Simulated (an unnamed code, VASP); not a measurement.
## Cross-check of SiS2 between VASP and the unnamed code

Aim: how closely do two programs agree when they are given the same cell, functional and k mesh? Of the first pair: The structure shown is the start of the unnamed-code relaxation below; VASP solves that cell, so the two are compared at the walk's first step.

Program: the unnamed code. Level of theory: plane waves, with VASP 6.6.1 beside it; PBE with D3(BJ). Results are calculated unless marked as measured.

### 1. Set-up

The cell holds 30 atoms: 10 Si and 20 S. Cell: a = 9.245 Å, b = 9.245 Å, c = 9.245 Å, α = 90.0°, β = 90.0°, γ = 90.0°.

### 2. The unnamed code: relaxation, PBE with D3(BJ)

The unnamed code runs on its PAW soft_1 files.

The two programs are compared at the cell with which this relaxation starts, whose forces are those of its first step.

File input.yaml:

```yaml
crystal:
  lattice:
    - [9.245052854, 0.0, 0.0]
    - [0.0, 9.245052854, 0.0]
    - [0.0, 0.0, 9.245052854]
  atoms:
    - { symbol: Si, position: [0.247071, 0.354273, 0.29094] }
    - { symbol: Si, position: [0.039418, 0.281205, 0.960767] }
    - { symbol: Si, position: [0.907165, 0.684274, 0.931819] }
    - { symbol: Si, position: [0.9875, 0.974506, 0.668605] }
    - { symbol: Si, position: [0.599521, 0.499826, 0.496092] }
    - { symbol: Si, position: [0.212608, 0.710386, 0.16865] }
    - { symbol: Si, position: [0.691943, 0.905314, 0.408274] }
    - { symbol: Si, position: [0.317837, 0.983209, 0.472254] }
    - { symbol: Si, position: [0.708489, 0.234423, 0.202105] }
    - { symbol: Si, position: [0.539374, 0.530264, 0.944213] }
    - { symbol: S, position: [0.190606, 0.921561, 0.628275] }
    - { symbol: S, position: [0.894975, 0.807631, 0.762616] }
    - { symbol: S, position: [0.522583, 0.976346, 0.529706] }
    - { symbol: S, position: [0.67689, 0.691628, 0.426309] }
    - { symbol: S, position: [0.29286, 0.847847, 0.305552] }
    - { symbol: S, position: [0.711318, 0.338639, 0.39796] }
    - { symbol: S, position: [0.414606, 0.461787, 0.38832] }
    - { symbol: S, position: [0.585532, 0.348384, 0.05998] }
    - { symbol: S, position: [0.562154, 0.502054, 0.718707] }
    - { symbol: S, position: [0.363005, 0.628486, 0.026783] }
    - { symbol: S, position: [0.878297, 0.981606, 0.483151] }
    - { symbol: S, position: [0.651598, 0.028229, 0.232373] }
    - { symbol: S, position: [0.22241, 0.277641, 0.079847] }
    - { symbol: S, position: [0.99546, 0.486209, 0.897054] }
    - { symbol: S, position: [0.246266, 0.178789, 0.410645] }
    - { symbol: S, position: [0.00038, 0.147421, 0.796807] }
    - { symbol: S, position: [0.709926, 0.651243, 0.998733] }
    - { symbol: S, position: [0.04416, 0.785829, 0.063165] }
    - { symbol: S, position: [0.898144, 0.236132, 0.114449] }
    - { symbol: S, position: [0.125417, 0.532322, 0.270626] }
  symmetry: { detect: false }
kpoints:
  mp_grid: { grid: [1, 1, 1] }
scf:
  occupations: { method: fermi_dirac, width: 0.05 }
hamiltonian:
  xc: pbe
  dispersion: d3bj
  pseudopotentials: { kind: paw, paw: { folder: soft_1 } }
output:
  forces: true
  stress: true
relax:
  f_tol: 0.04
  max_steps: 160
  escape_saddle: false
  cell: { stress_tol: 0.4, fix: [] }
```

The run is started by

```console
> dft run input.yaml --threads 4 --pin off --max-ram 14336MiB --backend cpu --events-out ev --progress --plain --runs-dir out
```

Numbers of over 12 decimals in the logs are rounded to 6 here.

Output:

```text
Engine: dft, aarch64-unknown-linux-gnu
Pseudopotentials: kind: paw
Pseudopotential: Si, paw, valence charge 4, recommended cutoff 420 eV (normal), soft_1/Si.paw
Pseudopotential: S, paw, valence charge 6, recommended cutoff 420 eV (normal), soft_1/S.paw
Functional definition: PBE
  parameter kappa = 0.804
  parameter beta = 0.066725
  exchange = pbe_x(kappa = kappa, mu = beta*pi^2/3)
  correlation = pbe_c(beta = beta)
Crystal: 30 atoms, lattice volume = 790.184 Å³
Basis set: ecut = 420 eV, 15515 PW (Γ), exchange–correlation on 128×128×128 points (8 copies of the dense FFT grid, shifted against one another)
Bands: 110, of which v1, the nominal top of the filled ones, is band 80 counted from 1 (79 counted from 0)
Symmetry: 1 space group operations
k-points: 1
Non-local potential: Si, projectors of the file, l = 0: 2, l = 1: 2, l = 2: 1
Non-local potential: S, projectors of the file, l = 0: 2, l = 1: 2, l = 2: 1
PAW form: soft (Blöchl's): semilocal exchange-correlation on the pseudo side does not see the compensation charge
PAW one-centre angular grid: Si, 110 points (default); XC on 64 Gauss nodes
PAW one-centre angular grid: S, 110 points (default); XC on 64 Gauss nodes
Initial density: superposition of atomic densities (chi_scale 0.1, normalization cell, long waves kept (reshape's long-wave potential 0.02 eV rms))
Initial wavefunctions: pseudopotential atomic-orbital guess
Functional: x = pbe(κ = 0.804, μ = 0.219515), c = pbe(β = 0.066725)
SCF iter   1: F=—  HF=-24407.975181 eV  |F-HF|=—  |Δ(HF+E_count)|=         —  Δρ=4.22e-2  dr2=1.55e1  ethr=3.10e-3  ⟨swp⟩=9.0  Hψ=687  notcnv=0  defer=18
preconditioner: auto → Resta (q_TF=auto, 2.091 Å⁻¹)  ε∞=3.5  [insulator: Δε(μ)=1.162 eV  Ē_g=10.655 eV  σ=0.050 eV  W_gap=1.00  n_scr=122 (ndim 8)  ℏωp=16.7 eV  f_vac=0.139  D(μ)=0.00/eV (n_scr^D=0)  ε∞_Penn≈3.5]
SCF iter   2: F=—  HF=-24403.718647 eV  |F-HF|=—  |Δ(HF+E_count)|=    4.26e0  Δρ=2.05e-2  dr2=3.09e0  ethr=3.10e-3  ⟨swp⟩=3.0  Hψ=199  notcnv=0  defer=24
SCF iter   3: F=—  HF=-24402.987954 eV  |F-HF|=—  |Δ(HF+E_count)|=   7.31e-1  Δρ=3.57e-3  dr2=9.82e-2  ethr=1.93e-3  ⟨swp⟩=3.0  Hψ=172  notcnv=0  defer=24
SCF iter   4: F=—  HF=-24403.010840 eV  |F-HF|=—  |Δ(HF+E_count)|=   2.29e-2  Δρ=7.84e-4  dr2=9.35e-3  ethr=6.13e-5  ⟨swp⟩=2.0  Hψ=149  notcnv=0  defer=24
SCF iter   5: F=—  HF=-24403.017009 eV  |F-HF|=—  |Δ(HF+E_count)|=   6.17e-3  Δρ=3.06e-4  dr2=1.73e-3  ethr=5.85e-6  ⟨swp⟩=2.0  Hψ=146  notcnv=0  defer=24
SCF iter   6: F=—  HF=-24403.017651 eV  |F-HF|=—  |Δ(HF+E_count)|=   6.42e-4  Δρ=1.14e-4  dr2=3.05e-4  ethr=1.08e-6  ⟨swp⟩=2.0  Hψ=138  notcnv=0  defer=24
SCF iter   7: F=—  HF=-24403.017622 eV  |F-HF|=—  |Δ(HF+E_count)|=   2.94e-5  Δρ=2.97e-5  dr2=1.69e-5  ethr=1.90e-7  ⟨swp⟩=2.0  Hψ=145  notcnv=0  defer=24
SCF iter   8: F=—  HF=-24403.018288 eV  |F-HF|=—  |Δ(HF+E_count)|=   6.67e-4  Δρ=1.23e-5  dr2=2.83e-6  ethr=1.06e-8  ⟨swp⟩=2.0  Hψ=175  notcnv=0  defer=24
SCF iter   9: F=—  HF=-24403.018287 eV  |F-HF|=—  |Δ(HF+E_count)|=   1.41e-6  Δρ=4.06e-6  dr2=3.24e-7  ethr=1.77e-9  ⟨swp⟩=3.0  Hψ=178  notcnv=0  defer=24
SCF iter  10: F=-24403.018287 eV  HF=-24403.018287 eV  |F-HF|=2.91e-8  |Δ(HF+E_count)|=   9.17e-8  Δρ=1.44e-6  dr2=5.12e-8  ethr=6.25e-11  ⟨swp⟩=6.0  Hψ=458  notcnv=0
SCF 1 converged in 10 iterations: F = -24403.018287 eV  dr2 = 5.12e-8
  greatest PAW one-centre occupation: 0.859 electrons in one spin orbital (limit 2), on the S atom at site 10 (counted from 0), in its partial waves of l = 0
relax step   1: F+E_penalty+E_count = -24403.01828658 eV  Δ(F+E_penalty+E_count) = +0.000e0 eV  max|allowed force component| = 4.211e0 eV/Å  Δτ_max = 0.0000 Å  P = +13.121 GPa  Ω = 790.184 Å³  (10 SCF iters, dr2 threshold 1.00e-7 eV, accepted)
[...]
relax step  27: F+E_penalty+E_count = -24421.50881786 eV  Δ(F+E_penalty+E_count) = -1.680e-3 eV  max|allowed force component| = 2.669e-2 eV/Å  Δτ_max = 0.0193 Å  P = -0.008 GPa  Ω = 669.442 Å³  energy of the carried Pulay correction = +7.680e-3 eV  (6 SCF iters, dr2 threshold 1.14e-7 eV, accepted)
[...]
relax step  28: F+E_penalty+E_count = -24421.50234578 eV  Δ(F+E_penalty+E_count) = +6.472e-3 eV  max|allowed force component| = 2.667e-2 eV/Å  Δτ_max = 0.0000 Å  P = -0.008 GPa  Ω = 669.442 Å³  stress off target by 2.38e-2 GPa  SCF on the basis re-selected at this cell (its energy is not comparable with the rows above)  (4 SCF iters)
basis re-selected at this cell: Δ(F+E_penalty+E_count) = +6.472e-3 eV, ΔP = -0.000 GPa vs the last step (what re-selecting the basis moved, of the pressure what is left beyond the Pulay correction that the steps carried, after the strain that the cell walked since its last selection, with what the two solves' SCF thresholds leave and, on support functions, any second-order correction that the steps lacked; it is no measure of the basis error at this ecutwfc). The dense FFT grid was sized anew with the basis: this SCF ran on 60×60×60 points, the steps before it on 64×64×64, so part of this shift can come from that change (see relax.cell in the input reference). [rest of the remark cut]
SCF converged after 4 iterations
Free energy (F): -24421.502346 eV
Harris-Foulkes:  -24421.502346 eV  (|F-HF|=4.98e-10)
Internal energy: -24421.502346 eV  (E = F + TS)
E sigma→0 (E₀):  -24421.502346 eV
Fermi energy:    5.168896 eV
--- Per-component energies (eV) ---
  E_band       = -261.873104
  E_kinetic    = 2544.468703
  E_local      = -3997.214615  (includes V_loc(G=0)·N_el)
  E_nonlocal   = 907.478166
  E_hartree    = 1314.530638
  E_xc         = -2346.599941
  E_vxc        = -2136.630538  (∫ρ·V_xc dr)
  E_paw        = -17285.326018  (= ΣΔE_a)
  E_vpaw       = -209.037165  (= ΣTr[D̂ρ^β])
  E_aug_tail   = 0.000349  (compensation charges beyond the density's cutoff)
  E_ewald      = -5550.743266
  E_disp       = -8.096362  (pairwise vdW)
  E_smearing   = -0.000000  (= −TS)
  E_closure    = -0.000000  (closes the sum)
  Σ components = -24421.502346   (vs F -24421.502346, Δ=0.00e0)
--- Forces (eV/Å), atoms counted from 1 ---
  atom   1  Si    -0.00490215    -0.00746837    -0.00004293
  atom   2  Si    -0.00450889     0.00377053    -0.00446472
  atom   3  Si    -0.00621703     0.00245772     0.00042422
  atom   4  Si     0.00477443     0.00628669    -0.00597940
  atom   5  Si     0.00294612    -0.01020915     0.00618668
  atom   6  Si     0.00313330     0.00196328     0.00576286
  atom   7  Si     0.00508148     0.00599179    -0.00800364
  atom   8  Si     0.00217425    -0.00064720    -0.00735914
  atom   9  Si    -0.01064671     0.00151332     0.00362714
  atom  10  Si     0.00341596    -0.00491648    -0.00651229
  atom  11  S      0.00530233     0.00160663     0.00682777
  atom  12  S      0.00101166    -0.00190273     0.00227480
  atom  13  S     -0.00744879    -0.00124167     0.00277069
  atom  14  S     -0.00986360     0.00743139     0.00276608
  atom  15  S     -0.00105026     0.00325262     0.00245996
  atom  16  S     -0.00712440     0.00083982    -0.00105260
  atom  17  S      0.02666776    -0.00052472    -0.00524573
  atom  18  S     -0.01103940     0.00900860     0.01308552
  atom  19  S     -0.00102259     0.01132713     0.00183960
  atom  20  S     -0.00985413     0.00611183    -0.01510289
  atom  21  S     -0.00700267    -0.00316107     0.00804095
  atom  22  S     -0.00506131    -0.01715423    -0.00289837
  atom  23  S      0.01337684     0.00182415     0.00572967
  atom  24  S      0.00383594     0.00221883     0.00006840
  atom  25  S      0.00316145    -0.00406227     0.00082619
  atom  26  S      0.00016451    -0.00359035    -0.00047842
  atom  27  S     -0.00059719    -0.00796256    -0.00550973
  atom  28  S      0.00474928    -0.00552034     0.00176349
  atom  29  S      0.00640998    -0.00485262     0.00294987
  atom  30  S      0.00013578     0.00761882    -0.00475357
  max |Σ_I F_I| component: 9.38e-6 eV/Å
--- Stress (GPa, compression-positive) ---
       -0.007144      -0.001877       0.012287
       -0.001877      -0.003723      -0.005499
        0.012287      -0.005499      -0.013917
  P = ⅓ Tr σ = -0.0083 GPa (-0.083 kbar)
--- Relaxed structure (27 steps of the walk, 25 accepted, 1 SCFs on fresh bases) ---
  F+E_penalty+E_count = -24421.50234578 eV   max|allowed force component| = 2.667e-2 eV/Å   (the final SCF, on the basis selected at the relaxed cell)
  cell:  # Å, volume = 669.4422 Å³
    - [8.935055, -0.033422, -0.232560]
    - [-0.033422, 8.820158, -0.039123]
    - [-0.232560, -0.039123, 8.500887]
  atoms:
    - { symbol: Si, position: [0.253066, 0.328727, 0.247856] }
    - { symbol: Si, position: [0.015109, 0.300046, 0.948710] }
    - { symbol: Si, position: [0.906928, 0.709512, 0.970912] }
    - { symbol: Si, position: [0.976882, 0.983023, 0.680288] }
    - { symbol: Si, position: [0.597960, 0.492766, 0.481681] }
    - { symbol: Si, position: [0.233674, 0.680132, 0.180722] }
    - { symbol: Si, position: [0.667846, 0.919133, 0.431165] }
    - { symbol: Si, position: [0.319051, 0.984390, 0.509957] }
    - { symbol: Si, position: [0.707810, 0.227979, 0.195206] }
    - { symbol: Si, position: [0.553285, 0.522995, 0.939132] }
    - { symbol: S, position: [0.202378, 0.903138, 0.710920] }
    - { symbol: S, position: [0.811012, 0.876872, 0.818315] }
    - { symbol: S, position: [0.541435, 1.016285, 0.615907] }
    - { symbol: S, position: [0.738954, 0.684215, 0.455309] }
    - { symbol: S, position: [0.367100, 0.784674, 0.373237] }
    - { symbol: S, position: [0.756740, 0.321081, 0.429875] }
    - { symbol: S, position: [0.457689, 0.465531, 0.266571] }
    - { symbol: S, position: [0.620137, 0.290111, -0.038643] }
    - { symbol: S, position: [0.472815, 0.490899, 0.687267] }
    - { symbol: S, position: [0.337179, 0.637700, -0.040046] }
    - { symbol: S, position: [0.908198, 0.972088, 0.435455] }
    - { symbol: S, position: [0.583720, 0.019326, 0.208637] }
    - { symbol: S, position: [0.247589, 0.244697, 0.0094523] }
    - { symbol: S, position: [0.976923, 0.522176, 0.839224] }
    - { symbol: S, position: [0.216505, 0.198627, 0.453225] }
    - { symbol: S, position: [-0.040084, 0.220388, 0.715345] }
    - { symbol: S, position: [0.706886, 0.658471, 1.088609] }
    - { symbol: S, position: [0.072053, 0.844477, 0.103363] }
    - { symbol: S, position: [0.936548, 0.181337, 0.146991] }
    - { symbol: S, position: [0.092123, 0.506670, 0.270135] }
```

The job ended after 53 s (4 threads of Arm Neoverse V1, shared host; peak memory 0.63 GiB).

Reading the cycles: dr2 is the Hartree energy of the density residual (eV), the measure of convergence; HF is the Harris–Foulkes estimate of the energy, which meets the free energy F at convergence.

(Part 1 of 2 ends here.)

[Lines on the potential files, build, host, timing and source positions are cut from VASP's logs without a mark.]

[Logs are printed without paths, hosts, clocks, repeated set-up lines and the standing remarks that a program may print on its own settings, such as how far it seeks lower states.]

[Hosts, paths, dates, database ids (printed as entryN), source tags and the programs' standing remarks are cut or masked in the printed files.]

[VASP runs that did not converge can be left out without a line of their own.]
